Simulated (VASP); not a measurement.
All values below come from PBE GGA, VASP's PBE PAW potentials (set 64) (plane waves; VASP 6.6.1).

Input for VASP

**INCAR**
```
# general
SYSTEM   =  FeO
PREC     =  Accurate
ENCUT    =  520   # plane-wave cut-off (eV)
LREAL    =  .FALSE.
LASPH    =  .TRUE.   # aspherical one-centre terms

# electronic loop
EDIFF    =  1E-7
NELM     =  100   # most electronic steps
ALGO     =  Normal   # blocked Davidson
LMAXMIX  =  4   # l cut-off of mixed one-centre charges

# smearing
ISMEAR   =  1
SIGMA    =  0.1

# functional
GGA      =  PE

# spin
ISPIN    =  2   # spin-polarised
MAGMOM   =  3.4 -3.4 0.0 0.0

# ions
IBRION   =  2   # conjugate gradients
NSW      =  30
ISIF     =  4   # ions and shape, fixed volume
EDIFFG   =  -0.01   # ionic stop

# output
LWAVE    =  .FALSE.
LCHARG   =  .FALSE.
LORBIT   =  10
```

File POSCAR:
```
FeO
1
    4.4165389603     2.4353303282     2.4353303282
    2.4353303282     4.4165389603     2.4353303282
    2.4353303282     2.4353303282     4.4165389603
Fe O
2 2
Direct
  0.0000000000   0.0000000000   0.0000000000
  0.5000000000   0.5000000000   0.5000000000
  0.2500000000   0.2500000000   0.2500000000
  0.7500000000   0.7500000000   0.7500000000
```

**KPOINTS**
```
Automatic mesh
0
Gamma
12 12 12
0 0 0
```

POTCAR, in this order: Fe O (PBE.64 set). Program: vasp_std.

### Question
Predict the energy per atom (σ→0), cell moment, band gap (on the k-mesh).

### Answer

```yaml
energy per atom (σ→0): -7.464 eV/atom
cell_moment: 0.00 μB
band gap (on the k-mesh): none (metal, semimetal or under 0.01 eV)
```

### OSZICAR
```
...
DAV:   2    -0.298573901568E+02    0.49825E-02   -0.19229E-02 19344   0.175E+00    0.438E-01
DAV:   3    -0.298559995883E+02    0.13906E-02   -0.49055E-03 20310   0.593E-01    0.272E-01
DAV:   4    -0.298559145085E+02    0.85080E-04   -0.26388E-04 17864   0.223E-01    0.582E-02
DAV:   5    -0.298558783779E+02    0.36131E-04   -0.16801E-04 17624   0.143E-01    0.300E-02
DAV:   6    -0.298558807016E+02   -0.23237E-05   -0.33107E-05 20792   0.545E-02    0.137E-02
DAV:   7    -0.298558809172E+02   -0.21554E-06   -0.28207E-06 19972   0.382E-02    0.640E-03
DAV:   8    -0.298558808897E+02    0.27447E-07   -0.41041E-07 11336   0.842E-03
   3 F= -.29855881E+02 E0= -.29854903E+02  d E =-.540201E-02  mag=     0.0000
```

The compound is FeO in the rock salt, AFM-II order structure. This cell is one point of a volume scan, at 0.94 of the reference volume. Symmetry was kept, so distortions that lower it aren't found.
